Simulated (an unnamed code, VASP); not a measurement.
# Ti3C2O2 in two plane-wave programs

One calculation is typed for both programs; each brings its own data sets. How far apart do they land? The cell is taken from a series of runs on this material, whose earlier steps may have relaxed, scaled, displaced or heated it; both programs get it as it stands.

Method: plane waves, with VASP 6.6.1 beside it; revPBE with D3(BJ), in the unnamed code.

## (1) Starting point

The cell holds 133 atoms: 57 Ti, 38 C and 38 O. Cell: a = 13.251 Å, b = 13.251 Å, c = 28.520 Å, α = 90.0°, β = 90.0°, γ = 120.0°. It derives from Ti3C2O2 (Ti3C2O2 MXene). Vacuum lies along c.

## (2) VASP: single point, revPBE with D3(BJ)

A single point takes one fixed geometry, so differences don't come from the geometry; what else differs is listed under the comparison.

Lines of VASP's logs that name or quote its potential files are left out.

INCAR

```
SYSTEM = Ti3C2O2
PREC = Accurate
ENCUT = 520
EDIFF = 1E-06
NELM = 120
ISMEAR = 0
SIGMA = 0.05
LREAL = Auto
ALGO = Normal
GGA = RE
IVDW = 12
NBANDS = 625
LASPH = .TRUE.
LORBIT = 11
LWAVE = .FALSE.
LCHARG = .FALSE.
ISIF = 2
GGA_COMPAT = .FALSE.
```

POSCAR

```
Ti3C2O2
1.0
   13.2511000000      0.0000000000      0.0000000000
   -6.6255500000     11.4757900000      0.0000000000
    0.0000000000      0.0000000000     28.5200000000
Ti C O
57 38 38
Direct
    0.2596800000      0.1448400000      0.6673400000
    0.1368700000      0.1624800000      0.7565200000
    0.1189900000      0.0221700000      0.5785000000
    0.3124000000      0.5659500000      0.6670600000
    0.1895500000      0.5834300000      0.7562300000
    0.1724500000      0.4434200000      0.5779500000
    0.1544100000      0.3029100000      0.6672700000
    0.0316000000      0.3203600000      0.7563700000
    0.0143500000      0.1805500000      0.5782600000
    0.9964400000      0.0396900000      0.6673000000
    0.8735500000      0.0571100000      0.7563600000
    0.8561300000      0.9172500000      0.5779900000
    0.2069200000      0.7236900000      0.6670400000
    0.0841900000      0.7412200000      0.7563000000
    0.0666300000      0.6011000000      0.5776100000
    0.0491400000      0.4607200000      0.6669300000
    0.9263100000      0.4781400000      0.7561900000
    0.9089600000      0.3381100000      0.5776100000
    0.8912300000      0.1975900000      0.6670900000
    0.7682800000      0.2149300000      0.7562600000
    0.7508300000      0.0748400000      0.5778000000
    0.1016300000      0.8816100000      0.6672600000
    0.9789500000      0.8992600000      0.7563900000
    0.9609600000      0.7589500000      0.5779000000
    0.9436900000      0.6184200000      0.6669300000
    0.8211400000      0.6361900000      0.7562300000
    0.8034400000      0.4956000000      0.5775100000
    0.7859800000      0.3553100000      0.6669300000
    0.6632400000      0.3729600000      0.7563000000
    0.6454500000      0.2320600000      0.5777500000
[... 97 atom lines left out ...]
    0.5755100000      0.6712500000      0.7878900000
    0.5757500000      0.6712500000      0.5462300000
    0.4177500000      0.4081400000      0.7879900000
    0.4182900000      0.4076200000      0.5467800000
    0.4702000000      0.8289900000      0.7878900000
    0.4699100000      0.8286000000      0.5461600000
```

KPOINTS

```
Automatic mesh
0
Gamma
3 3 1
0 0 0
```

The projector-augmented-wave data sets are Ti_sv, C and O (PBE family, release 64).

Command:

```bash
export OMP_NUM_THREADS=3
mpirun -np 1 vasp_std
```

Numbers of over 12 decimals in the logs are rounded to 6 here.

What it wrote:

```text
[banner, memory and clock lines left out]
running    1 mpi-ranks, on    1 nodes
[...]
Offloading initialized ...    1 GPUs detected
[...]
|                                                                             |
|               ----> ADVICE to this user running VASP <----                  |
|                                                                             |
|     You enforced a specific xc type in the INCAR file but a different       |
|     [... a line on the potential file left out ...]
|     I HOPE YOU KNOW WHAT YOU ARE DOING!                                     |
|                                                                             |

 LDA part: xc-table for (Slater+PW92), standard interpolation
 POSCAR, INCAR and KPOINTS ok, starting setup
[...]
entering main loop
       N       E                     dE             d eps       ncg     rms          rms(c)
DAV:   1     0.153247735800E+05    0.15325E+05   -0.53712E+05  7170   0.165E+03
DAV:   2     0.129392394747E+04   -0.14031E+05   -0.13640E+05  7323   0.520E+02
DAV:   3    -0.123996871680E+04   -0.25339E+04   -0.24894E+04  8767   0.213E+02
DAV:   4    -0.151021481552E+04   -0.27025E+03   -0.26974E+03  9092   0.643E+01
[...]
DAV:  33    -0.116325345969E+04   -0.24528E-05   -0.10612E-07  3835   0.472E-04    0.436E-04
DAV:  34    -0.116325346168E+04   -0.19877E-05   -0.90169E-08  3868   0.381E-04    0.221E-04
DAV:  35    -0.116325346263E+04   -0.95787E-06   -0.35643E-08  3754   0.288E-04
   1 F= -.12387905E+04 E0= -.12387766E+04  d E =-.276624E-01
```

OUTCAR, selected parts (step 2):

```text
  FREE ENERGIE OF THE ION-ELECTRON SYSTEM (eV)
  ---------------------------------------------------
  free  energy   TOTEN  =     -1238.7904632153 eV

  energy  without entropy=    -1238.7628008220  energy(sigma->0) =    -1238.77663202
```

## (3) the unnamed code: single point, revPBE with D3(BJ)

The unnamed code runs on its default PAW (the set named soft_2) files.

The same cell, functional, mesh and smearing now go to the unnamed code, which takes its cutoff from its data sets.

input.yaml

```yaml
crystal:
  lattice:
    - [13.2511, 0.0, 0.0]
    - [-6.62555, 11.47579, 0.0]
    - [0.0, 0.0, 28.52]
  atoms:
    - { symbol: Ti, position: [0.25968, 0.14484, 0.66734] }
    - { symbol: C, position: [0.11916, 0.02197, 0.71073] }
    - { symbol: C, position: [0.13694, 0.16258, 0.62398] }
    - { symbol: Ti, position: [0.13687, 0.16248, 0.75652] }
    - { symbol: Ti, position: [0.11899, 0.02217, 0.5785] }
    - { symbol: O, position: [0.2597, 0.14484, 0.78798] }
    - { symbol: O, position: [0.25951, 0.14447, 0.54723] }
    - { symbol: Ti, position: [0.3124, 0.56595, 0.66706] }
    - { symbol: C, position: [0.17201, 0.44324, 0.71059] }
    - { symbol: C, position: [0.18963, 0.58356, 0.62348] }
    - { symbol: Ti, position: [0.18955, 0.58343, 0.75623] }
    - { symbol: Ti, position: [0.17245, 0.44342, 0.57795] }
    - { symbol: O, position: [0.31227, 0.56604, 0.78791] }
    - { symbol: O, position: [0.31323, 0.56612, 0.54637] }
    - { symbol: Ti, position: [0.15441, 0.30291, 0.66727] }
    - { symbol: C, position: [0.01402, 0.18005, 0.71066] }
    - { symbol: C, position: [0.03188, 0.3207, 0.62363] }
    - { symbol: Ti, position: [0.0316, 0.32036, 0.75637] }
    - { symbol: Ti, position: [0.01435, 0.18055, 0.57826] }
    - { symbol: O, position: [0.15426, 0.30281, 0.78796] }
    - { symbol: O, position: [0.15551, 0.30332, 0.54695] }
    - { symbol: Ti, position: [0.99644, 0.03969, 0.6673] }
    - { symbol: C, position: [0.85603, 0.91676, 0.71057] }
    - { symbol: C, position: [0.87361, 0.05743, 0.62365] }
    - { symbol: Ti, position: [0.87355, 0.05711, 0.75636] }
    - { symbol: Ti, position: [0.85613, 0.91725, 0.57799] }
    - { symbol: O, position: [0.99632, 0.0395, 0.78796] }
    - { symbol: O, position: [0.99664, 0.04058, 0.54697] }
    - { symbol: Ti, position: [0.20692, 0.72369, 0.66704] }
    - { symbol: C, position: [0.06669, 0.60103, 0.71048] }
[... 97 atom lines left out ...]
    - { symbol: C, position: [0.32991, 0.70625, 0.71054] }
    - { symbol: C, position: [0.34723, 0.8463, 0.62356] }
    - { symbol: Ti, position: [0.34736, 0.84652, 0.75631] }
    - { symbol: Ti, position: [0.32979, 0.70609, 0.57775] }
    - { symbol: O, position: [0.4702, 0.82899, 0.78789] }
    - { symbol: O, position: [0.46991, 0.8286, 0.54616] }
kpoints:
  mp_grid: { grid: [3, 3, 1] }
hamiltonian:
  xc: revpbe
  dispersion: d3bj
scf:
  occupations: { method: gaussian, width: 0.05 }
output:
  forces: true
```

Command:

```bash
dft run input.yaml --threads 5 --pin off --max-ram 81920MiB --backend cuda --events-out ev --progress --plain --runs-dir out
```

What it wrote:

```text
Engine: dft, x86_64-unknown-linux-gnu
Pseudopotentials: kind: paw
Pseudopotential: Ti, paw, valence charge 12, recommended cutoff 420 eV (normal), Ti.paw
Pseudopotential: C, paw, valence charge 4, recommended cutoff 420 eV (normal), C.paw
Pseudopotential: O, paw, valence charge 6, recommended cutoff 420 eV (normal), O.paw
Functional definition: revPBE
  parameter kappa = 1.245
  parameter beta = 0.066725
  exchange = pbe_x(kappa = kappa, mu = beta*pi^2/3)
  correlation = pbe_c(beta = beta)
GPU FFT provider: cuFFT
GPU libraries: cuBLAS 13.8.2, cuFFT 12.4.0, cuSOLVER 12.3.4
Crystal: 133 atoms, lattice volume = 4336.946 Å³
Basis set: ecut = 420 eV, 84779 PW (Γ), exchange–correlation on 180×180×384 points (8 copies of the dense FFT grid, shifted against one another)
Bands: 665, of which v1, the nominal top of the filled ones, is band 532 counted from 1 (531 counted from 0)
Symmetry: 1 space group operations
Space group: P1 (ITA 1), of the structure as read, at distance tolerance 1.6e-4 Å
k-points: 5 of 9 (time reversal used)
Non-local potential: Ti, projectors of the file, l = 0: 3, l = 1: 2, l = 2: 3, l = 3: 1
Non-local potential: C, projectors of the file, l = 0: 2, l = 1: 2, l = 2: 1
Non-local potential: O, projectors of the file, l = 0: 2, l = 1: 2, l = 2: 1
PAW form: soft (Blöchl's): semilocal exchange-correlation on the pseudo side does not see the compensation charge
PAW frozen core: Ti, regenerated for the run's functional, and the local potential with it (the file was generated under x = pbe(κ = 0.804, μ = 0.219515), c = pbe(β = 0.066725))
PAW frozen core: C, regenerated for the run's functional, and the local potential with it (the file was generated under x = pbe(κ = 0.804, μ = 0.219515), c = pbe(β = 0.066725))
PAW frozen core: O, regenerated for the run's functional, and the local potential with it (the file was generated under x = pbe(κ = 0.804, μ = 0.219515), c = pbe(β = 0.066725))
PAW one-centre angular grid: Ti, 590 points (default); XC on 64 Gauss nodes
PAW one-centre angular grid: C, 110 points (default); XC on 64 Gauss nodes
PAW one-centre angular grid: O, 110 points (default); XC on 64 Gauss nodes
Initial density: superposition of atomic densities (neutral atoms: chi_scale 0, normalization atom), corrected by the library's trained network
Initial wavefunctions: pseudopotential atomic-orbital guess
GPU buffer pool allocated for 1555200 grid points (all kernels)
GPU transforms: local potential and band sums: pruned to the plane-wave sphere, on 90×90×192
Functional: x = revpbe(κ = 1.245, μ = 0.219515), c = pbe(β = 0.066725)
SCF iter   1: F=—  HF=-174045.423900 eV  |F-HF|=—  |Δ(HF+E_count)|=         —  Δρ=5.23e-3  dr2=4.26e0  ethr=1.77e-3  ⟨swp⟩=6.0  Hψ=14159  notcnv=0  defer=172
preconditioner: auto → LDOS  [metal: Δε(μ)=0.047 eV  Ē_g=8.223 eV  σ=0.050 eV  W_gap=0.43  n_scr=732 (ndim 8)  ℏωp=13.9 eV  f_vac=0.667  D(μ)=22.27/eV (n_scr^D=56)  β→1.0]
SCF iter   2: F=—  HF=-174045.289753 eV  |F-HF|=—  |Δ(HF+E_count)|=   1.34e-1  Δρ=4.29e-3  dr2=2.65e0  ethr=4.00e-4  ⟨swp⟩=2.0  Hψ=4658  notcnv=0  defer=600
SCF iter   3: F=—  HF=-174045.051992 eV  |F-HF|=—  |Δ(HF+E_count)|=   2.38e-1  Δρ=1.41e-3  dr2=1.71e-1  ethr=2.49e-4  ⟨swp⟩=2.0  Hψ=3915  notcnv=0  defer=600
SCF iter   4: F=—  HF=-174045.044518 eV  |F-HF|=—  |Δ(HF+E_count)|=   7.47e-3  Δρ=3.85e-4  dr2=7.82e-3  ethr=1.61e-5  ⟨swp⟩=3.0  Hψ=4811  notcnv=0  defer=600
SCF iter   5: F=—  HF=-174045.031913 eV  |F-HF|=—  |Δ(HF+E_count)|=   1.26e-2  Δρ=8.77e-5  dr2=2.93e-4  ethr=7.35e-7  ⟨swp⟩=2.8  Hψ=4593  notcnv=0  defer=600
SCF iter   6: F=—  HF=-174045.032046 eV  |F-HF|=—  |Δ(HF+E_count)|=   1.32e-4  Δρ=3.32e-5  dr2=6.82e-5  ethr=2.75e-8  ⟨swp⟩=2.6  Hψ=5777  notcnv=0  defer=600
SCF iter   7: F=—  HF=-174045.040809 eV  |F-HF|=—  |Δ(HF+E_count)|=   8.76e-3  Δρ=8.75e-6  dr2=3.50e-6  ethr=6.41e-9  ⟨swp⟩=2.0  Hψ=4655  notcnv=0  defer=600
SCF iter   8: F=—  HF=-174045.040818 eV  |F-HF|=—  |Δ(HF+E_count)|=   8.93e-6  Δρ=2.33e-6  dr2=1.62e-7  ethr=3.28e-10  ⟨swp⟩=2.4  Hψ=5178  notcnv=0  defer=600
SCF iter   9: F=-174045.040821 eV  HF=-174045.040820 eV  |F-HF|=6.76e-7  |Δ(HF+E_count)|=   1.55e-6  Δρ=1.15e-6  dr2=6.78e-8  ethr=9.40e-12  ⟨swp⟩=5.0  Hψ=10398  notcnv=0
SCF 1 converged in 9 iterations: F = -174045.040821 eV  dr2 = 6.78e-8
  greatest PAW one-centre occupation: 0.999 electrons in one spin orbital (limit 2), on the Ti atom at site 60 (counted from 0), in its partial waves of l = 0
SCF converged after 9 iterations
Free energy (F): -174045.040821 eV
Harris-Foulkes:  -174045.040820 eV  (|F-HF|=6.76e-7)
Internal energy: -174045.013541 eV  (E = F + TS)
E sigma→0 (E₀):  -174045.027181 eV
Entropy (-TS):   -0.027280 eV (-0.205 meV/atom)
Fermi energy:    0.192612 eV
--- Per-component energies (eV) ---
  E_band       = -21599.939559
  E_kinetic    = 25625.869163
  E_local      = -1671855.808391  (includes V_loc(G=0)·N_el)
  E_nonlocal   = 3004.310034
  E_hartree    = 822842.760086
  E_xc         = -10305.849881
  E_vxc        = -12931.669842  (∫ρ·V_xc dr)
  E_paw        = -69615.384253  (= ΣΔE_a)
  E_vpaw       = -11128.201125  (= ΣTr[D̂ρ^β])
  E_aug_tail   = 0.102119  (compensation charges beyond the density's cutoff)
  E_ewald      = 726337.713291
  E_disp       = -75.540046  (pairwise vdW)
  E_core_change = -3.185664  (= ΣΔE_core)
  E_smearing   = -0.027280  (= −TS)
  E_closure    = -0.000000  (closes the sum)
  Σ components = -174045.040821   (vs F -174045.040821, Δ=0.00e0)
--- Forces (eV/Å), atoms counted from 1 ---
  atom   1  Ti     0.00087102    -0.00114013     0.02874578
  atom   2  C      0.00593056     0.00863887    -0.01073367
  atom   3  C     -0.00290600     0.00115276     0.04298842
  atom   4  Ti    -0.00716811    -0.00604460    -0.20684665
  atom   5  Ti     0.01312278    -0.00185843     0.16202524
  atom   6  O     -0.00569524     0.00222400     0.15414225
  atom   7  O     -0.01259957     0.02685393    -0.30912215
  atom   8  Ti    -0.00023924     0.00356631     0.00706823
  atom   9  C      0.00449547    -0.00255406    -0.01294698
  atom  10  C     -0.00688229    -0.00236437     0.04729824
  atom  11  Ti    -0.01115525     0.00243682    -0.18382748
  atom  12  Ti     0.01134104     0.00486333     0.22433317
  atom  13  O      0.00796356    -0.00871282     0.13961605
  atom  14  O     -0.06696588    -0.02542194    -0.19151909
  atom  15  Ti     0.01590325     0.00274114     0.00893706
  atom  16  C      0.00480606     0.00109391    -0.01781692
  atom  17  C     -0.00494177    -0.00555208     0.04311270
  atom  18  Ti    -0.02024083     0.00400857    -0.20626568
  atom  19  Ti     0.00353669     0.00067764     0.20075565
  atom  20  O      0.01280572     0.00031239     0.15124628
  atom  21  O     -0.05399936    -0.05111122    -0.28165042
  atom  22  Ti    -0.00769799    -0.00268688     0.00740017
  atom  23  C      0.00579366     0.00726554    -0.00381999
  atom  24  C      0.00787864    -0.00587661     0.04876413
[...]
atom 126  O     -0.08908207     0.00076089    -0.24621922
  atom 127  Ti     0.00773788    -0.00082511     0.01950440
  atom 128  C     -0.01299395    -0.00486923    -0.02124343
  atom 129  C     -0.00514895     0.00456058     0.05312150
  atom 130  Ti     0.00856791    -0.00184918    -0.17919116
  atom 131  Ti     0.00256727     0.00046523     0.22697656
  atom 132  O     -0.00904216     0.00080541     0.13133913
  atom 133  O      0.00134311     0.03346736    -0.15168787
  max |Σ_I F_I| component: 5.05e-5 eV/Å
```

The job ended after 12 s (1 × NVIDIA H100 80GB HBM3 with 5 threads of AMD EPYC 7R13 (Zen 3), shared host; peak memory 2 GiB).

In the SCF lines HF is the Harris–Foulkes energy and dr2 the Hartree energy of the density residual, in eV; the loop may stop once dr2 is under the threshold and the program's other checks hold. Hψ counts applications of the Hamiltonian.

## (4) Differences

Known differences besides the potentials themselves: the cutoff is 420 eV in the unnamed code and 520 eV in VASP (PREC = Accurate, projectors in real space); the unnamed code makes its cores anew for this functional, VASP keeps those of its PBE data sets. Total energies have different zeros and are not compared.

Forces on 10 of the 133 atoms, those with the largest forces and the largest differences (eV/Å; atoms numbered as in POSCAR):

```csv
atom,"unnamed code x, y, z","VASP x, y, z"
Ti15,"-0.007, -0.006, 0.282","-0.013, -0.008, 0.319"
Ti18,"0.010, 0.004, 0.288","0.009, 0.006, 0.328"
Ti23,"-0.005, -0.017, -0.193","-0.018, -0.028, -0.252"
Ti27,"-0.007, -0.004, 0.306","-0.005, -0.006, 0.340"
O97,"-0.013, 0.027, -0.309","-0.012, 0.026, -0.359"
O101,"-0.054, -0.051, -0.282","-0.055, -0.052, -0.331"
O103,"0.046, -0.061, -0.279","0.048, -0.063, -0.327"
O110,"-0.005, 0.010, 0.144","-0.006, 0.007, 0.196"
O111,"0.061, 0.022, -0.269","0.062, 0.024, -0.319"
O132,"-0.009, 0.001, 0.131","-0.010, 0.004, 0.184"
```

The forces differ by 19 meV/Å r.m.s., which is 18.1 % of the r.m.s. force of 0.107 eV/Å (both taken over all components). Where the cell holds vacuum, a pressure given here is an average over it and none of the material.

## (5) What came out

```json
{
 "r.m.s. force difference (single point, revPBE with D3(BJ))": "19 meV/Å"
}
```

The r.m.s. force difference is 19 meV/Å (single point, revPBE with D3(BJ)), beyond the 12 meV/Å picked in this series as the mark of a large difference. What causes the difference of the single point, revPBE with D3(BJ) pair stays open here. How closely two codes agree says nothing of how well the functional describes the real material.

[Lines on the potential files, build, host, timing and source positions are cut from VASP's logs without a mark.]

[Logs are printed without paths, hosts, clocks, repeated set-up lines and the standing remarks that a program may print on its own settings, such as how far it seeks lower states.]

[Hosts, paths, dates, database ids (printed as entryN), source tags and the programs' standing remarks are cut or masked in the printed files.]

[VASP runs that did not converge can be left out without a line of their own.]
